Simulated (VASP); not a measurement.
Data:

```
Ni2YP2
1.0
   -1.92950     1.92950     4.66600
    1.92950    -1.92950     4.66600
    1.92950     1.92950    -4.66600
P Ni Y
2 2 1
Direct
  0.37500   0.37500   0.00000
  0.62500   0.62500   0.00000
  0.75000   0.25000   0.50000
  0.25000   0.75000   0.50000
  0.00000   0.00000   0.00000
```
Starting moments (μB, in the order of the record's atoms P P Ni Ni Y): 0.0 0.0 2.0 2.0 0.0.

These are PBEsol GGA, VASP's PBE PAW potentials (set 64) (plane waves; VASP) values and carry that method's errors. Settings: 300 eV cut-off, 6×6×6 Γ-centred mesh, Gaussian smearing of 0.20 eV, potentials P Ni Y_sv.

At this cut-off the stress carries a Pulay error, which pulls relaxed volumes low.

### Question
Give the stress tensor in GPa (positive for a compressed cell).

### Answer

```
-2.72   0.00   0.00
 0.00  -2.72   0.00
 0.00   0.00  -2.77
```
The pressure is its mean diagonal, -2.74 GPa.

The structure comes from a measured Ni2YP2 entry of the Crystallography Open Database, whose conditions weren't checked. The cell was not relaxed at this level. The k-mesh is coarse (spacing up to 0.38 per Å, 2π included), so the numbers may not be converged in it.
